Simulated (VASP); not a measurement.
These are PBE GGA, VASP's PBE PAW potentials (set 64) (plane waves; VASP) values and carry that method's errors.

Input for VASP

KPOINTS:
```
Automatic mesh
0
Gamma
3 3 3
0 0 0
```

### QPOINTS
```
k-points along high-symmetry lines
13
Line-mode
Cartesian
  0.000000   0.000000   0.000000 ! GAMMA
  0.000000   0.313763   0.000000 ! H

  0.000000   0.313763   0.000000 ! H
  0.156882   0.156882   0.000000 ! N

  0.156882   0.156882   0.000000 ! N
  0.000000   0.000000   0.000000 ! GAMMA

  0.000000   0.000000   0.000000 ! GAMMA
  0.156882   0.156882   0.156882 ! P

  0.156882   0.156882   0.156882 ! P
  0.000000   0.313763   0.000000 ! H

  0.156882   0.156882   0.156882 ! P
  0.156882   0.156882   0.000000 ! N
```

### INCAR
```
ALGO=Normal
EDIFF=1E-7
ENCUT=400
GGA=PE
IBRION=6
ISIF=2
ISMEAR=1
LASPH=.TRUE.
LCHARG=.FALSE.
LMAXMIX=6
LPHON_DISPERSION=.TRUE.
LREAL=.FALSE.
LWAVE=.FALSE.
NELM=100
NFREE=2
NSW=1
POTIM=0.015
PREC=Accurate
SIGMA=0.1
SYSTEM=W
```

### POSCAR
```
W
1
   -6.3742285400     6.3742285400     6.3742285400
    6.3742285400    -6.3742285400     6.3742285400
    6.3742285400     6.3742285400    -6.3742285400
W
64
Direct
  0.0000000000   0.0000000000   0.0000000000
  0.0000000000   0.0000000000   0.2500000000
  0.0000000000   0.0000000000   0.5000000000
  0.0000000000   0.0000000000   0.7500000000
  0.0000000000   0.2500000000   0.0000000000
  0.0000000000   0.2500000000   0.2500000000
  0.0000000000   0.2500000000   0.5000000000
  0.0000000000   0.2500000000   0.7500000000
  0.0000000000   0.5000000000   0.0000000000
  0.0000000000   0.5000000000   0.2500000000
  0.0000000000   0.5000000000   0.5000000000
  0.0000000000   0.5000000000   0.7500000000
  0.0000000000   0.7500000000   0.0000000000
  0.0000000000   0.7500000000   0.2500000000
  0.0000000000   0.7500000000   0.5000000000
  0.0000000000   0.7500000000   0.7500000000
  0.2500000000   0.0000000000   0.0000000000
  0.2500000000   0.0000000000   0.2500000000
  0.2500000000   0.0000000000   0.5000000000
  0.2500000000   0.0000000000   0.7500000000
  0.2500000000   0.2500000000   0.0000000000
  0.2500000000   0.2500000000   0.2500000000
  0.2500000000   0.2500000000   0.5000000000
  0.2500000000   0.2500000000   0.7500000000
  0.2500000000   0.5000000000   0.0000000000
  0.2500000000   0.5000000000   0.2500000000
  0.2500000000   0.5000000000   0.5000000000
  0.2500000000   0.5000000000   0.7500000000
  0.2500000000   0.7500000000   0.0000000000
  0.2500000000   0.7500000000   0.2500000000
  0.2500000000   0.7500000000   0.5000000000
  0.2500000000   0.7500000000   0.7500000000
  0.5000000000   0.0000000000   0.0000000000
  0.5000000000   0.0000000000   0.2500000000
  0.5000000000   0.0000000000   0.5000000000
  0.5000000000   0.0000000000   0.7500000000
  0.5000000000   0.2500000000   0.0000000000
  0.5000000000   0.2500000000   0.2500000000
  0.5000000000   0.2500000000   0.5000000000
  0.5000000000   0.2500000000   0.7500000000
  0.5000000000   0.5000000000   0.0000000000
  0.5000000000   0.5000000000   0.2500000000
  0.5000000000   0.5000000000   0.5000000000
  0.5000000000   0.5000000000   0.7500000000
  0.5000000000   0.7500000000   0.0000000000
  0.5000000000   0.7500000000   0.2500000000
  0.5000000000   0.7500000000   0.5000000000
  0.5000000000   0.7500000000   0.7500000000
  0.7500000000   0.0000000000   0.0000000000
  0.7500000000   0.0000000000   0.2500000000
  0.7500000000   0.0000000000   0.5000000000
  0.7500000000   0.0000000000   0.7500000000
  0.7500000000   0.2500000000   0.0000000000
  0.7500000000   0.2500000000   0.2500000000
  0.7500000000   0.2500000000   0.5000000000
  0.7500000000   0.2500000000   0.7500000000
  0.7500000000   0.5000000000   0.0000000000
  0.7500000000   0.5000000000   0.2500000000
  0.7500000000   0.5000000000   0.5000000000
  0.7500000000   0.5000000000   0.7500000000
  0.7500000000   0.7500000000   0.0000000000
  0.7500000000   0.7500000000   0.2500000000
  0.7500000000   0.7500000000   0.5000000000
  0.7500000000   0.7500000000   0.7500000000
```

POTCAR, in this order: W_sv (PBE.64 set). Program: vasp_std.

Output

File OSZICAR:
```
       N       E                     dE             d eps       ncg     rms          rms(c)
DAV:   1     0.128040347466E+05    0.12804E+05   -0.42884E+05  4328   0.168E+03
DAV:   2     0.215203788458E+03   -0.12589E+05   -0.12265E+05  4296   0.602E+02
DAV:   3    -0.796519200328E+03   -0.10117E+04   -0.93029E+03  4796   0.159E+02
DAV:   4    -0.866979471049E+03   -0.70460E+02   -0.67782E+02  5176   0.322E+01
DAV:   5    -0.869931074279E+03   -0.29516E+01   -0.29257E+01  5256   0.600E+00    0.161E+02
DAV:   6    -0.837833826671E+03    0.32097E+02   -0.47264E+01  4920   0.135E+01    0.634E+01
DAV:   7    -0.829440034550E+03    0.83938E+01   -0.25373E+01  5024   0.915E+00    0.487E+00
DAV:   8    -0.829135420909E+03    0.30461E+00   -0.61324E-01  5104   0.138E+00    0.610E-01
DAV:   9    -0.829137785061E+03   -0.23642E-02   -0.26939E-02  5464   0.220E-01    0.312E-01
DAV:  10    -0.829137444621E+03    0.34044E-03   -0.86498E-04  5224   0.479E-02    0.192E-01
DAV:  11    -0.829137478496E+03   -0.33875E-04   -0.24772E-04  4872   0.227E-02    0.957E-03
DAV:  12    -0.829137468924E+03    0.95729E-05   -0.74374E-06  5168   0.368E-03    0.722E-03
DAV:  13    -0.829137455378E+03    0.13546E-04   -0.15318E-06  4520   0.188E-03    0.279E-03
DAV:  14    -0.829137455739E+03   -0.36089E-06   -0.24620E-08  3000   0.329E-04    0.125E-03
DAV:  15    -0.829137456020E+03   -0.28088E-06   -0.56817E-09  2832   0.164E-04    0.371E-04
DAV:  16    -0.829137455954E+03    0.65396E-07   -0.22622E-09  2776   0.948E-05
   1 F= -.82913746E+03 E0= -.82912870E+03  d E =-.262594E-01
 Found     1 degrees of freedom:
       N       E                     dE             d eps       ncg     rms          rms(c)
DAV:   1    -0.829125317839E+03    0.12138E-01   -0.69629E-01  6879   0.309E+00    0.223E-01
DAV:   2    -0.829135505611E+03   -0.10188E-01   -0.11219E-01  7046   0.523E-01    0.132E-01
DAV:   3    -0.829135542629E+03   -0.37018E-04   -0.21169E-03  7952   0.824E-02    0.818E-02
DAV:   4    -0.829135519834E+03    0.22795E-04   -0.31370E-04  7704   0.487E-02    0.345E-02
DAV:   5    -0.829135507065E+03    0.12769E-04   -0.10508E-04  7552   0.378E-02    0.103E-02
DAV:   6    -0.829135506999E+03    0.66080E-07   -0.18621E-05  7896   0.895E-03    0.745E-03
DAV:   7    -0.829135506561E+03    0.43784E-06   -0.24579E-06  7688   0.497E-03    0.408E-03
DAV:   8    -0.829135506555E+03    0.62864E-08   -0.10169E-06  7176   0.302E-03    0.152E-03
DAV:   9    -0.829135506527E+03    0.27459E-07   -0.29924E-07  5632   0.190E-03
   2 F= -.82913551E+03 E0= -.82912675E+03  d E =-.262553E-01
       N       E                     dE             d eps       ncg     rms          rms(c)
DAV:   1    -0.829103781615E+03    0.31725E-01   -0.21670E+00  6757   0.444E+00    0.409E-01
DAV:   2    -0.829135378744E+03   -0.31597E-01   -0.34674E-01  6574   0.929E-01    0.240E-01
DAV:   3    -0.829135591873E+03   -0.21313E-03   -0.68788E-03  8055   0.162E-01    0.150E-01
DAV:   4    -0.829135549586E+03    0.42288E-04   -0.10353E-03  7815   0.970E-02    0.709E-02
DAV:   5    -0.829135510509E+03    0.39076E-04   -0.35330E-04  7638   0.664E-02    0.186E-02
DAV:   6    -0.829135508222E+03    0.22877E-05   -0.67134E-05  8072   0.188E-02    0.132E-02
DAV:   7    -0.829135506428E+03    0.17938E-05   -0.12511E-05  7816   0.112E-02    0.695E-03
DAV:   8    -0.829135506553E+03   -0.12506E-06   -0.26143E-06  7672   0.486E-03    0.290E-03
DAV:   9    -0.829135506544E+03    0.91677E-08   -0.85219E-07  7448   0.307E-03
   3 F= -.82913551E+03 E0= -.82912675E+03  d E =-.262552E-01
```

### OUTCAR
```
------------------------ aborting loop because EDIFF is reached ----------------------------------------
  FORCE on cell =-STRESS in cart. coord.  units (eV):
  Direction    XX          YY          ZZ          XY          YZ          ZX
  --------------------------------------------------------------------------------------
  Total       -0.9526816     -0.9551863     -0.9551863      0.0000000      0.0000000      0.0000000
  in kB       -1.4733823     -1.4772560     -1.4772560      0.0000000      0.0000000      0.0000000
  external PRESSURE =      -1.4759648 kB  Pullay stress =       0.0000000 kB
  volume of cell :     1035.96
      direct lattice vectors                 reciprocal lattice vectors
    -6.374228540  6.374228540  6.374228540     0.000000000  0.078440865  0.078440865
     6.374228540 -6.374228540  6.374228540     0.078440865  0.000000000  0.078440865
     6.374228540  6.374228540 -6.374228540     0.078440865  0.078440865  0.000000000
 POSITION                                       TOTAL-FORCE (eV/Angst)
 -----------------------------------------------------------------------------------
     -0.01500      0.00000      0.00000         0.260805      0.000000      0.000000
      1.59356      1.59356     -1.59356        -0.021163     -0.012817      0.012817
      3.18711      3.18711     -3.18711         0.001201     -0.004190      0.004190
      4.78067      4.78067     -4.78067        -0.022310     -0.013634      0.013634
      1.59356     -1.59356      1.59356        -0.021163      0.012817     -0.012817
      3.18711      0.00000      0.00000        -0.043365      0.000000      0.000000
      4.78067      1.59356     -1.59356         0.003208      0.000803     -0.000803
      6.37423      3.18711     -3.18711        -0.001728      0.000009     -0.000009
      3.18711     -3.18711      3.18711         0.001201      0.004190     -0.004190
      4.78067     -1.59356      1.59356         0.003208     -0.000803      0.000803
      6.37423      0.00000      0.00000        -0.010706      0.000000      0.000000
      7.96779      1.59356     -1.59356         0.003193     -0.000805      0.000805
      4.78067     -4.78067      4.78067        -0.022310      0.013634     -0.013634
      6.37423     -3.18711      3.18711        -0.001728     -0.000009      0.000009
      7.96779     -1.59356      1.59356         0.003193      0.000805     -0.000805
      9.56134      0.00000      0.00000        -0.045325      0.000000      0.000000
     -1.59356      1.59356      1.59356        -0.022310      0.013634      0.013634
      0.00000      3.18711      0.00000         0.003794     -0.000265      0.000000
      1.59356      4.78067     -1.59356        -0.000918      0.000831      0.002130
      3.18711      6.37423     -3.18711        -0.001251     -0.000000      0.002330
      0.00000      0.00000      3.18711         0.003794     -0.000000     -0.000265
      1.59356      1.59356      1.59356        -0.021163     -0.012817     -0.012817
      3.18711      3.18711      0.00000        -0.001158     -0.002211      0.000000
      4.78067      4.78067     -1.59356        -0.000926     -0.002129     -0.000751
      1.59356     -1.59356      4.78067        -0.000918      0.002130      0.000831
      3.18711      0.00000      3.18711        -0.001158     -0.000000     -0.002211
      4.78067      1.59356      1.59356         0.003208      0.000803      0.000803
      6.37423      3.18711      0.00000         0.000730      0.000001      0.000000
      3.18711     -3.18711      6.37423        -0.001251      0.002330      0.000000
      4.78067     -1.59356      4.78067        -0.000926     -0.000751     -0.002129
      6.37423      0.00000      3.18711         0.000730      0.000000      0.000001
      7.96779      1.59356      1.59356         0.003193     -0.000805     -0.000805
     -3.18711      3.18711      3.18711         0.001201      0.004190      0.004190
     -1.59356      4.78067      1.59356        -0.000926     -0.000751      0.002129
      0.00000      6.37423      0.00000        -0.001194      0.000000      0.000000
      1.59356      7.96779     -1.59356        -0.000918     -0.000831      0.002130
     -1.59356      1.59356      4.78067        -0.000926      0.002129     -0.000751
      0.00000      3.18711      3.18711        -0.001728     -0.000009     -0.000009
      1.59356      4.78067      1.59356        -0.000918      0.000831     -0.002130
      3.18711      6.37423      0.00000        -0.001166      0.000000      0.000000
      0.00000      0.00000      6.37423        -0.001194      0.000000      0.000000
      1.59356      1.59356      4.78067        -0.000918     -0.002130      0.000831
      3.18711      3.18711      3.18711         0.001201     -0.004190     -0.004190
      4.78067      4.78067      1.59356        -0.000926     -0.002129      0.000751
      1.59356     -1.59356      7.96779        -0.000918      0.002130     -0.000831
      3.18711      0.00000      6.37423        -0.001166      0.000000      0.000000
      4.78067      1.59356      4.78067        -0.000926      0.000751     -0.002129
      6.37423      3.18711      3.18711        -0.001728      0.000009      0.000009
     -4.78067      4.78067      4.78067        -0.021163      0.012817      0.012817
     -3.18711      6.37423      3.18711        -0.001158     -0.000000      0.002211
     -1.59356      7.96779      1.59356        -0.000926      0.000751      0.002129
      0.00000      9.56134      0.00000         0.003794      0.000265      0.000000
     -3.18711      3.18711      6.37423        -0.001158      0.002211      0.000000
     -1.59356      4.78067      4.78067         0.003208     -0.000803     -0.000803
      0.00000      6.37423      3.18711         0.000730      0.000000     -0.000001
      1.59356      7.96779      1.59356        -0.000918     -0.000831     -0.002130
     -1.59356      1.59356      7.96779        -0.000926      0.002129      0.000751
      0.00000      3.18711      6.37423         0.000730     -0.000001      0.000000
      1.59356      4.78067      4.78067         0.003193      0.000805      0.000805
      3.18711      6.37423      3.18711        -0.001251      0.000000     -0.002330
      0.00000      0.00000      9.56134         0.003794     -0.000000      0.000265
      1.59356      1.59356      7.96779        -0.000918     -0.002130     -0.000831
      3.18711      3.18711      6.37423        -0.001251     -0.002330      0.000000
      4.78067      4.78067      4.78067        -0.022310     -0.013634     -0.013634
 -----------------------------------------------------------------------------------
    total drift:                               -0.000758      0.000000      0.000000
  FREE ENERGIE OF THE ION-ELECTRON SYSTEM (eV)
  ---------------------------------------------------
  free  energy   TOTEN  =      -829.1355065437 eV

  energy  without entropy=     -829.1092513334  energy(sigma->0) =     -829.12675481
```
(Selected blocks of OUTCAR.)

The cell is a supercell, built from W (bcc).
